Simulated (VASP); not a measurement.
Here is the system:

```
Sb
1.0
    3.51765    -2.05162    -0.08276
    3.51765     2.05162    -0.08276
    2.40042     0.00000     3.29057
Sb
2
Direct
  0.24985   0.24985   0.24985
  0.75015   0.75015   0.75015
```

Method: PBE GGA, VASP's PBE PAW potentials (set 64) (plane waves; VASP 6.6.1). Run with 500 eV cut-off, 11×11×11 Γ-centred mesh, first-order Methfessel-Paxton smearing of 0.10 eV, potentials Sb.

Energy and stress use the plane-wave basis of the starting cell.

Q: The ions, cell shape and volume at an external pressure of 30.0 GPa are relaxed. What does this cell relax into?

A: 
```
Sb
1.0
    3.40972    -2.02168    -0.10032
    3.40972     2.02168    -0.10032
    2.30876     0.00000     3.22380
Sb
2
Direct
  0.25011   0.25011   0.25011
  0.74989   0.74989   0.74989
```
Space group R-3m (166), at a tolerance of 0.03 Å.

Q: How do energy and volume change from the first to the last step?

A: The energy (σ→0) changes by +225.3 meV/atom and the volume by -6.1 %, in 10 ionic steps.

```
step  E(σ→0) (eV)  max force (eV/Å)  pressure (GPa)  volume (Å³)
----  -----------  ----------------  --------------  -----------
1         -7.5900             0.004           19.97        48.31
2         -5.1048             0.026           69.77        38.49
3         -7.1626             0.010           29.45        45.51
4         -7.1405             0.010           29.93        45.39
5         -7.1298             0.010           30.16        45.33
6         -7.1535             0.007           29.66        45.46
7         -7.1504             0.007           29.70        45.44
8         -7.1495             0.006           29.74        45.44
9         -7.1465             0.002           29.81        45.42
10        -7.1395             0.007           29.92        45.38
```

The cell is antimony's A7 cell under compression. With the atoms at about 1/4 and 3/4, the A7 pairing into three short and three long bonds is practically gone, and each atom has six nearly equal neighbours. Real antimony takes other structures at such pressures, which this local relaxation from the A7 cell doesn't find. This run relaxes it under an external pressure of 30 GPa. Symmetry was kept, so distortions that lower it aren't found.
